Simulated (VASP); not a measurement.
Write the native input for VASP 6.6.1 that does the following.

```yaml
Task: single point
Functional: PBE
Dispersion: D3(BJ)
Potentials_or_basis: VASP PAW PBE potentials, release 64 (Ca_sv, Cl, Br)
Cutoff: 520 eV
k_mesh: 6 × 6 × 1
Occupations: gaussian, width 0.02 eV
Spin: no spin polarisation
Dipole_correction: yes
Further_INCAR_settings: ALGO = Normal; EDIFF = 1e-07; NBANDS = 19
```

The structure of CaBrCl lies in POSCAR:

```
CaBrCl
1.0
    3.9730127521      0.0000000000      0.0000000000
   -1.9865063760      3.4407299729      0.0000000000
    0.0000000000      0.0000000000     32.0000000000
Ca Cl Br
1 1 1
Direct
    0.0000000000      0.0000000000      0.5024983504
    0.3333333333      0.6666666667      0.5481256125
    0.6666666667      0.3333333333      0.4493760372
```

The cell was built by a generator and needn't be a form met in nature.

The cell isn't the ideal one: biaxial strain -0.040, atoms relaxed.

The input as run:

INCAR

```
PREC = Accurate
ENCUT = 520
EDIFF = 1E-7
ISMEAR = 0
SIGMA = 0.02
LREAL = F
LASPH = T
NELM = 100
ALGO = Normal
ISIF = 2
LWAVE = F
LCHARG = T
LDIPOL = T
IDIPOL = 3
DIPOL = 0.5 0.5 0.500
GGA = PE
IVDW = 12
LELF = T
LVHAR = T
LVACPOTAV = T
NBANDS = 19
```

KPOINTS

```
Automatic mesh
0
Gamma
  6 6 1
```

Potentials or basis: VASP PAW PBE potentials, release 64 (Ca_sv, Cl, Br).

The run is started by

```sh
$ cat potpaw_PBE.64/Ca_sv/POTCAR potpaw_PBE.64/Cl/POTCAR potpaw_PBE.64/Br/POTCAR > POTCAR
$ mpirun -np 1 vasp_std > vasp.out
```

It gave:

* Largest force: 0.025 eV/Å
* Band gap on the k mesh: 4.77 eV, indirect (least direct gap 5.23 eV)
* Dispersion energy per atom: -0.174 eV
* Ionisation potential of the upper face: 7.41 eV

Run time: 5.3 min on 1 thread of AMD EPYC 7R43 64-Core Processor (Zen 3) (shared host), peak memory 0.48 GiB.
